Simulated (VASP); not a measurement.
Energy against volume of Be2C (antifluorite). Method: optB88-vdW, VASP's PBE PAW potentials (set 64) (plane waves; VASP). Run with 520 eV cut-off, 9×9×9 Γ-centred mesh, Gaussian smearing of 0.050 eV, potentials Be C.

```csv
V (Å³/atom),E (eV/atom)
6.575,-5.10909
6.779,-5.11313
6.982,-5.10952
7.185,-5.09923
```

Q: Fit these four points and predict the energy of the run at 6.372 Å³/atom.

A: A cubic in V^(−2/3), the third-order Birch-Murnaghan form, passes through the four points with V0 = 6.78 Å³/atom and B0 = 200 GPa, and gives -5.0964 eV/atom there. The run gave -5.0963 eV/atom, +0.1 meV/atom from the fit; all five points give B0 = 200 GPa.

The compound is Be2C in the antifluorite structure. It was relaxed first.
